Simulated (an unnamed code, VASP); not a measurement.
**Mo (linear Mo chain) in two plane-wave programs**

One calculation is typed for both programs; each brings its own data sets. How far apart do they land? The structure shown is the end of the unnamed-code relaxation below.

Main program and level: unnamed code; plane waves, with VASP 6.6.1 beside it; LDA.

### Step 1. Set-up

The cell holds 1 atom: 1 Mo. Cell: a = 7.500 Å, b = 7.500 Å, c = 2.170 Å, α = 90.0°, β = 90.0°, γ = 90.0°. Vacuum lies along a and b. The structure's axis is c.

### Step 2. The unnamed code: relaxation, LDA

The unnamed code runs on its default PAW (the set named soft_2) files.

This run makes the geometry at which the two programs are then compared.

The input, input.yaml:

```yaml
crystal:
  lattice:
    - [7.5, 0.0, 0.0]
    - [0.0, 7.5, 0.0]
    - [0.0, 0.0, 2.8644]
  atoms:
    - { symbol: Mo, position: [0.5, 0.5, 0.0], spin: 3.0 }
magnetization:
  spin_polarized: true
kpoints:
  mp_grid: { grid: [1, 1, 28] }
scf:
  occupations: { method: fermi_dirac, width: 0.05 }
hamiltonian:
  xc: lda
relax:
  cell: { fix: [a, b, alpha, beta, gamma] }
  max_steps: 60
```

Run with:

```bash
$ dft run input.yaml --threads 4 --pin off --max-ram 8192MiB --backend cpu --events-out ev --progress --plain --runs-dir out
```

Numbers of over 12 decimals in the logs are rounded to 6 here.

Log:

```text
Engine: dft, x86_64-unknown-linux-gnu
Pseudopotentials: kind: paw
Pseudopotential: Mo, paw, valence charge 14, recommended cutoff 420 eV (normal), Mo.paw
Functional definition: SPW92
  exchange = slater_x
  correlation = pw_c
Crystal: 1 atoms, lattice volume = 161.123 Å³
Basis set: ecut = 420 eV, 3145 PW (Γ)
Bands: 13, of which v1, the nominal top of the filled ones, is band 7 counted from 1 (6 counted from 0)
Symmetry: 16 space group operations
Space group: P4/mmm (ITA 123), of the structure as read, at distance tolerance 5.4e-5 Å
Magnetic group: BNS 123.339 (UNI 999), of the structure as read, at distance tolerance 5.4e-5 Å
k-points: 15 of 28
Non-local potential: Mo, projectors of the file, l = 0: 3, l = 1: 2, l = 2: 2, l = 3: 1
PAW form: soft (Blöchl's): semilocal exchange-correlation on the pseudo side does not see the compensation charge
PAW frozen core: Mo, regenerated for the run's functional, and the local potential with it (the file was generated under x = pbe(κ = 0.804, μ = 0.219515), c = pbe(β = 0.066725))
PAW one-centre angular grid: Mo, 590 points (default); XC on 64 Gauss nodes
Initial density: superposition of atomic densities (neutral atoms: chi_scale 0, normalization atom)
Starting moments: Σ|m| = 3 μB on 1 of 1 site
Initial wavefunctions: pseudopotential atomic-orbital guess
Functional: x = slater, c = lda
SCF iter   1: F=—  HF=-4836.152163 eV  |F-HF|=—  |Δ(HF+E_count)|=         —  Δρ=1.34e-2 (↑1.12e-2 ↓1.34e-2)  dr2=4.60e-1  dr2_m=1.42e-1  M=3.235 μB ∫|m|=3.235 μB  β_m=0.30  ethr=3.10e-3  ⟨swp⟩=5.3  Hψ=2045  notcnv=0
Mixer restart at iter 1: flushing history
preconditioner: auto → LDOS  [metal: Δε(μ)=0.009 eV  Ē_g=4.039 eV  σ=0.050 eV  W_gap=0.05  n_scr=12 (ndim 8)  ℏωp=7.2 eV  f_vac=0.605  D(μ)=3.93/eV (n_scr^D=20)]
spin=Collinear: LDOS preconditioning applied to the charge; magnetization (m = ρ↑ − ρ↓) channel mixes plain (no charge-response kernel on spin).
SCF iter   2: F=—  HF=-4836.073790 eV  |F-HF|=—  |Δ(HF+E_count)|=   7.84e-2  Δρ=9.97e-3 (↑8.45e-3 ↓9.97e-3)  dr2=2.28e-1  dr2_m=8.48e-2  M=3.300 μB ∫|m|=3.300 μB  β_m=0.65  ethr=3.10e-3  ⟨swp⟩=1.3  Hψ=642  notcnv=0
SCF iter   3: F=—  HF=-4836.078494 eV  |F-HF|=—  |Δ(HF+E_count)|=         —  Δρ=3.19e-3 (↑3.19e-3 ↓2.70e-3)  dr2=6.86e-3  dr2_m=1.05e-2  M=3.616 μB ∫|m|=3.616 μB  β_m=0.65  ethr=1.63e-3  ⟨swp⟩=2.1  Hψ=620  notcnv=0  defer=20
Mixer restart at iter 3: flushing history
SCF iter   4: F=—  HF=-4836.081106 eV  |F-HF|=—  |Δ(HF+E_count)|=   2.61e-3  Δρ=1.43e-3 (↑1.43e-3 ↓1.13e-3)  dr2=2.42e-3  dr2_m=1.90e-3  M=3.645 μB ∫|m|=3.645 μB  β_m=0.82  ethr=4.90e-5  ⟨swp⟩=2.0  Hψ=593  notcnv=0  defer=20
SCF iter   5: F=—  HF=-4836.082144 eV  |F-HF|=—  |Δ(HF+E_count)|=   1.04e-3  Δρ=1.78e-4 (↑1.78e-4 ↓1.35e-4)  dr2=9.89e-5  dr2_m=2.38e-5  M=3.681 μB ∫|m|=3.681 μB  β_m=0.91  ethr=1.73e-5  ⟨swp⟩=2.1  Hψ=486  notcnv=0  defer=20
SCF iter   6: F=—  HF=-4836.082192 eV  |F-HF|=—  |Δ(HF+E_count)|=   4.75e-5  Δρ=5.01e-5 (↑5.01e-5 ↓4.56e-5)  dr2=2.09e-6  dr2_m=2.61e-6  M=3.692 μB ∫|m|=3.692 μB  β_m=0.96  ethr=7.07e-7  ⟨swp⟩=1.7  Hψ=468  notcnv=0  defer=20
SCF iter   7: F=—  HF=-4836.082197 eV  |F-HF|=—  |Δ(HF+E_count)|=   5.32e-6  Δρ=3.51e-5 (↑3.51e-5 ↓2.66e-5)  dr2=1.28e-6  dr2_m=1.18e-6  M=3.695 μB ∫|m|=3.695 μB  β_m=0.98  ethr=1.49e-8  ⟨swp⟩=2.0  Hψ=599  notcnv=0  defer=20
SCF iter   8: F=—  HF=-4836.082197 eV  |F-HF|=—  |Δ(HF+E_count)|=   8.20e-8  Δρ=8.61e-6 (↑5.45e-6 ↓8.61e-6)  dr2=1.91e-7  dr2_m=4.65e-8  M=3.696 μB ∫|m|=3.696 μB  β_m=0.99  ethr=9.14e-9  ⟨swp⟩=2.3  Hψ=601  notcnv=0  defer=20
SCF iter   9: F=-4836.082197 eV  HF=-4836.082197 eV  |F-HF|=1.36e-9  |Δ(HF+E_count)|=   1.50e-8  Δρ=1.30e-6 (↑1.30e-6 ↓1.20e-6)  dr2=2.27e-9  dr2_m=1.52e-9  M=3.697 μB ∫|m|=3.697 μB  ethr=7.14e-10  ⟨swp⟩=2.4  Hψ=1278  notcnv=0
SCF 1 converged in 9 iterations: F = -4836.082197 eV  dr2 = 2.27e-9
  greatest PAW one-centre occupation: 0.999 electrons in one spin orbital (limit 2), on the Mo atom at site 0 (counted from 0), in its partial waves of l = 0
relax step   1: F+E_penalty+E_count = -4836.08219730 eV  Δ(F+E_penalty+E_count) = +0.000e0 eV  max|allowed force component| = 0.000e0 eV/Å  Δτ_max = 0.0000 Å  P = -2.021 GPa  Ω = 161.123 Å³  fix = [a, b, alpha, beta, gamma]  reactions: a -0.198, b -0.198 GPa  (9 SCF iters, dr2 threshold 1.00e-7 eV, accepted)
[...]
relax step   7: F+E_penalty+E_count = -4837.71458659 eV  Δ(F+E_penalty+E_count) = -1.386e-4 eV  max|allowed force component| = 0.000e0 eV/Å  Δτ_max = 0.0000 Å  P = -0.235 GPa  Ω = 122.113 Å³  energy of the carried Pulay correction = +2.476e-4 eV  fix = [a, b, alpha, beta, gamma]  reactions: a -0.306, b -0.306 GPa  (8 SCF iters, dr2 threshold 1.00e-7 eV, accepted)
[...]
relax step   8: F+E_penalty+E_count = -4837.71460727 eV  Δ(F+E_penalty+E_count) = -2.068e-5 eV  max|allowed force component| = 0.000e0 eV/Å  Δτ_max = 0.0000 Å  P = -0.204 GPa  Ω = 122.044 Å³  energy of the carried Pulay correction = +2.481e-4 eV  fix = [a, b, alpha, beta, gamma]  reactions: a -0.306, b -0.306 GPa  (6 SCF iters, dr2 threshold 2.19e-8 eV, accepted)
[...]
relax step   9: F+E_penalty+E_count = -4837.71446145 eV  Δ(F+E_penalty+E_count) = +1.458e-4 eV  max|allowed force component| = 0.000e0 eV/Å  Δτ_max = 0.0000 Å  P = -0.204 GPa  Ω = 122.044 Å³  fix = [a, b, alpha, beta, gamma]  reactions: a -0.306, b -0.306 GPa  stress off target by 4.88e-4 GPa on what of the cell is left free  SCF on the basis re-selected at this cell (its energy is not comparable with the rows above)  (6 SCF iters)
basis re-selected at this cell: Δ(F+E_penalty+E_count) = +1.458e-4 eV, ΔP = +0.000 GPa vs the last step (what re-selecting the basis moved, of the pressure what is left beyond the Pulay correction that the steps carried, after the strain that the cell walked since its last selection, with what the two solves' SCF thresholds leave and, on support functions, any second-order correction that the steps lacked; it is no measure of the basis error at this ecutwfc). The dense FFT grid was sized anew with the basis: this SCF ran on 54×54×15 points, the steps before it on 54×54×20, so part of this shift can come from that change (see relax.cell in the input reference). [rest of the remark cut]
SCF converged after 6 iterations
Magnetization: 0.0000 μB (7.0000 up, 7.0000 down)
Absolute magnetization: 0.0000 μB (∫|ρ↑−ρ↓|, with the PAW one-centre terms)
Spin contamination: 0.0000 ħ² per cell (⟨S²⟩ above its minimum at these occupations)
Per-site moments (μB) at R_I (Å): [(1.400391300873035e-7, 0.894988)]
Free energy (F): -4837.714461 eV
Harris-Foulkes:  -4837.714461 eV  (|F-HF|=1.82e-12)
Internal energy: -4837.694281 eV  (E = F + TS)
E sigma→0 (E₀):  -4837.704371 eV
Entropy (-TS):   -0.020181 eV (-20.181 meV/atom)
Fermi energy:    -1.604710 eV
--- Per-component energies (eV) ---
  E_band       = -361.661654
  E_kinetic    = 442.874928
  E_local      = -3261.389788  (includes V_loc(G=0)·N_el)
  E_nonlocal   = 154.182439
  E_hartree    = 1338.234835
  E_xc         = -178.227979
  E_vxc        = -223.210516  (∫ρ·V_xc dr)
  E_paw        = -3091.713745  (= ΣΔE_a)
  E_vpaw       = -150.588427  (= ΣTr[D̂ρ^β])
  E_aug_tail   = 0.000031  (compensation charges beyond the density's cutoff)
  E_ewald      = -242.127818
  E_core_change = 0.472816  (= ΣΔE_core)
  E_smearing   = -0.020181  (= −TS)
  E_closure    = 0.000000  (closes the sum)
  Σ components = -4837.714461   (vs F -4837.714461, Δ=0.00e0)
--- Forces (eV/Å), atoms counted from 1 ---
  atom   1  Mo    -0.00000000    -0.00000000    -0.00000000
  max |Σ_I F_I| component: 8.84e-29 eV/Å
--- Stress (GPa, compression-positive) ---
       -0.305624       0.000000       0.000000
        0.000000      -0.305624      -0.000000
        0.000000      -0.000000       0.000488
  P = ⅓ Tr σ = -0.2036 GPa (-2.036 kbar)
--- Relaxed structure (8 steps of the walk, 8 accepted, 1 SCFs on fresh bases) ---
  F+E_penalty+E_count = -4837.71446145 eV   max|allowed force component| = 0.000e0 eV/Å   (the final SCF, on the basis selected at the relaxed cell)
  cell:  # Å, volume = 122.0439 Å³
    - [7.5, 0.0, 0.0]
    - [0.0, 7.5, 0.0]
    - [0.0, 0.0, 2.169669]
  atoms:
    - { symbol: Mo, position: [0.5, 0.5, 0.0] }
```

The job ended after 10 s (4 threads of AMD EPYC 7B13 (Zen 3), shared host; peak memory 0.46 GiB).

### Step 3. VASP: single point, LDA

The same cell, functional (in two slightly different forms), mesh and smearing now go to VASP, with its own data sets.

Lines of VASP's logs that name or quote its potential files are left out.

The input, INCAR:

```
SYSTEM = Mo
PREC = Accurate
ENCUT = 500
EDIFF = 1E-06
NELM = 200
ISMEAR = -1
SIGMA = 0.05
LREAL = .FALSE.
ALGO = Normal
GGA = CA
NBANDS = 13
ISPIN = 2
MAGMOM = 0
LASPH = .TRUE.
LMAXMIX = 4
LORBIT = 11
LWAVE = .FALSE.
LCHARG = .FALSE.
ISIF = 2
GGA_COMPAT = .FALSE.
```

The input, POSCAR:

```
Mo
1.0
    7.5000000000      0.0000000000      0.0000000000
    0.0000000000      7.5000000000      0.0000000000
    0.0000000000      0.0000000000      2.1696688031
Mo
1
Direct
    0.5000000000      0.5000000000      0.0000000000
```

The input, KPOINTS:

```
Automatic mesh
0
Gamma
1 1 28
0 0 0
```

PAW data sets: Mo_sv (LDA family, release 64).

Run with:

```bash
$ mpirun -np 1 vasp_std
```

Log:

```text
[banner, memory and clock lines left out]
running    1 mpi-ranks, on    1 nodes
 distrk:  each k-point on    1 cores,    1 groups
 distr:  one band on    1 cores,    1 groups

 POSCAR found type information on POSCAR Mo
 POSCAR found :  1 types and       1 ions
 LDA part: xc-table for (Slater(with rela. corr.)+CA(PZ))
 , standard interpolation
 POSCAR, INCAR and KPOINTS ok, starting setup
 FFT: planning ... GRIDC
 FFT: planning ... GRID_SOFT
 FFT: planning ... GRID
 WAVECAR not read
 entering main loop
       N       E                     dE             d eps       ncg     rms          rms(c)
DAV:   1     0.673068337609E+02    0.67307E+02   -0.83264E+03  1132   0.804E+02
DAV:   2    -0.525754297851E+01   -0.72564E+02   -0.67007E+02   915   0.201E+02
DAV:   3    -0.732538523693E+01   -0.20678E+01   -0.18908E+01   983   0.287E+01
DAV:   4    -0.735767986251E+01   -0.32295E-01   -0.32177E-01   853   0.317E+00
DAV:   5    -0.735833549035E+01   -0.65563E-03   -0.65209E-03   880   0.422E-01    0.139E+01
DAV:   6    -0.706936738738E+01    0.28897E+00   -0.17291E-01   795   0.413E+00    0.746E+00
DAV:   7    -0.699446879922E+01    0.74899E-01   -0.25616E-01   830   0.432E+00    0.550E-01
DAV:   8    -0.698949302435E+01    0.49758E-02   -0.63954E-03   805   0.891E-01    0.227E-01
DAV:   9    -0.698913827404E+01    0.35475E-03   -0.92959E-04   865   0.287E-01    0.542E-02
DAV:  10    -0.698927454741E+01   -0.13627E-03   -0.67615E-05   896   0.558E-02    0.387E-02
DAV:  11    -0.698946012243E+01   -0.18558E-03   -0.51276E-05   790   0.384E-02    0.124E-02
DAV:  12    -0.698951690261E+01   -0.56780E-04   -0.69951E-06   781   0.893E-03    0.109E-02
DAV:  13    -0.698956856790E+01   -0.51665E-04   -0.11597E-05   790   0.124E-02    0.436E-03
DAV:  14    -0.698957652874E+01   -0.79608E-05   -0.12271E-06   708   0.513E-03    0.130E-03
DAV:  15    -0.698958004884E+01   -0.35201E-05   -0.90822E-07   678   0.288E-03    0.869E-04
DAV:  16    -0.698958041968E+01   -0.37084E-06   -0.11101E-07   575   0.104E-03
   1 F= -.69895804E+01 E0= -.69794079E+01  d E =-.203450E-01  mag=    -0.0000
```

From OUTCAR (step 3):

```text
ion  position               nearest neighbor table
   1  0.500  0.500  0.000-

  LATTYP: Found a simple tetragonal cell.
 ALAT       =     7.5000000000
 C/A-ratio  =     0.2892891737

 Subroutine GETGRP returns: Found 16 space group operations
 (whereof 16 operations were pure point group operations)

The static configuration has the point symmetry D_4h.

 Found     15 irreducible k-points:

   k-points           NKPTS =     15   k-points in BZ     NKDIM =     15   number of bands    NBANDS=     13

   dimension x,y,z NGX =    56 NGY =   56 NGZ =   16
   dimension x,y,z NGXF=   112 NGYF=  112 NGZF=   32

   ENCUT  =  500.0 eV  36.75 Ry    6.06 a.u.  13.67 13.67  3.96*2*pi/ulx,y,z

   NELECT =      14.0000    total number of electrons

 k-points in reciprocal lattice and weights: Automatic mesh
   0.00000000  0.00000000  0.00000000       0.036
   0.00000000  0.00000000  0.03571429       0.071
   0.00000000  0.00000000  0.07142857       0.071
   0.00000000  0.00000000  0.10714286       0.071
   0.00000000  0.00000000  0.14285714       0.071
   0.00000000  0.00000000  0.17857143       0.071
   0.00000000  0.00000000  0.21428571       0.071
   0.00000000  0.00000000  0.25000000       0.071
   0.00000000  0.00000000  0.28571429       0.071
[...]
0.00000000  0.00000000  0.46428571       0.071
   0.00000000  0.00000000  0.50000000       0.036

 average (electrostatic) potential at core
       1 -83.9228

 E-fermi :  -2.6853

 spin component 1
 k-point     1 :       0.0000    0.0000    0.0000
  band No.  band energies     occupation
    ...
      4     -34.7377      1.00000
      5      -7.1566      1.00000
      6      -4.1807      1.00000
      7      -3.6642      1.00000
      8      -3.6428      1.00000
      9      -0.3163      0.00000
     10      -0.3163      0.00000
     11       1.8050      0.00000
     12       2.7527      0.00000
     13       2.9328      0.00000

 k-point     2 :       0.0000    0.0000    0.0357
  band No.  band energies     occupation
    ...
      4     -34.8209      1.00000
      5      -7.0080      1.00000
      6      -4.1392      1.00000
      7      -3.6387      1.00000
      8      -3.6174      1.00000
      9      -0.3492      0.00000
     10      -0.3492      0.00000
     11       1.8454      0.00000
     12       2.7893      0.00000
     13       2.7893      0.00000

 k-point     3 :       0.0000    0.0000    0.0714
  band No.  band energies     occupation
    ...
      4     -35.0628      1.00000
      5      -6.5728      1.00000
      6      -4.0127      1.00000
      7      -3.5624      1.00000
      8      -3.5418      1.00000
      9      -0.4772      0.00000
     10      -0.4772      0.00000
     11       1.9668      0.00000
     12       2.4727      0.00000
     13       2.4727      0.00000

 k-point     4 :       0.0000    0.0000    0.1071
  band No.  band energies     occupation
    ...
      4     -35.4423      1.00000
      5      -5.8844      1.00000
      6      -3.7930      1.00000
      7      -3.4373      1.00000
      8      -3.4177      1.00000
      9      -0.7738      0.00000
     10      -0.7738      0.00000
     11       2.1695      0.00000
     12       2.1966      0.00000
     13       2.1966      0.00000

 k-point     5 :       0.0000    0.0000    0.1429
  band No.  band energies     occupation
    ...
      4     -35.9291      1.00000
      5      -5.0078      1.00000
      6      -3.4522      1.00000
      7      -3.2662      0.99999
      8      -3.2480      0.99999
      9      -1.2865      0.00000
     10      -1.2865      0.00000
     11       2.1125      0.00000
     12       2.1125      0.00000
     13       2.4539      0.00000

 k-point     6 :       0.0000    0.0000    0.1786
  band No.  band energies     occupation
    ...
      4     -36.4890      1.00000
      5      -4.0846      1.00000
      6      -3.0536      0.99937
      7      -3.0370      0.99912
      8      -2.8952      0.98519
      9      -1.9676      0.00000
     10      -1.9676      0.00000
     11       2.2419      0.00000
     12       2.2419      0.00000
     13       2.8211      0.00000

  Total       -0.2434214     -0.2434214      0.5098483      0.0000000      0.0000000      0.0000000
  in kB       -3.1956068     -3.1956068      6.6932271      0.0000000      0.0000000      0.0000000
  external PRESSURE =       0.1006712 kB  Pullay stress =       0.0000000 kB

  energy-cutoff  :      500.00
  volume of cell :      122.04
      direct lattice vectors                 reciprocal lattice vectors
     7.500000000  0.000000000  0.000000000     0.133333333  0.000000000  0.000000000
     0.000000000  7.500000000  0.000000000     0.000000000  0.133333333  0.000000000
     0.000000000  0.000000000  2.169668803     0.000000000  0.000000000  0.460899838

 POSITION                                       TOTAL-FORCE (eV/Angst)
 -----------------------------------------------------------------------------------
      3.75000      3.75000      0.00000         0.000000      0.000000      0.000000
 -----------------------------------------------------------------------------------
    total drift:                                0.000000      0.000000      0.000000

  FREE ENERGIE OF THE ION-ELECTRON SYSTEM (eV)
  ---------------------------------------------------
  free  energy   TOTEN  =        -6.9895804197 eV

  energy  without entropy=       -6.9692354017  energy(sigma->0) =       -6.97940791

 total charge
# of ion       s       p       d       tot
------------------------------------------
    1        2.364   6.037   4.424  12.825

 magnetization (x)
# of ion       s       p       d       tot
------------------------------------------
    1       -0.000  -0.000  -0.000  -0.000

[... 2 further parts left out ...]
```

### Step 4. Differences

Known differences besides the potentials themselves: the two LDA forms differ slightly; the cutoff is 420 eV in the unnamed code and 500 eV in VASP; VASP's log shows a relativistic correction to its local exchange, the unnamed code's none; the unnamed code's pressure holds a Pulay correction, VASP's none. Total energies have different zeros and are not compared.

The two programs side by side:

```tsv
quantity	unnamed code	VASP	difference
pressure (GPa)	-0.20	0.01	-0.21
```

### Step 5. Results

| Property | Result |
| --- | --- |
| difference in pressure (single point, LDA) | -0.21 GPa |

**Reading.** The difference in pressure is -0.21 GPa (single point, LDA), within the 1 GPa picked in this series as the mark of a large difference. Such differences can come from data sets, numerical settings and the points named under the comparisons, not from the functional's error against experiment.

[Lines on the potential files, build, host, timing and source positions are cut from VASP's logs without a mark.]

[Logs are printed without paths, hosts, clocks, repeated set-up lines and the standing remarks that a program may print on its own settings, such as how far it seeks lower states.]

[Hosts, paths, dates, database ids (printed as entryN), source tags and the programs' standing remarks are cut or masked in the printed files.]

[VASP runs that did not converge can be left out without a line of their own.]
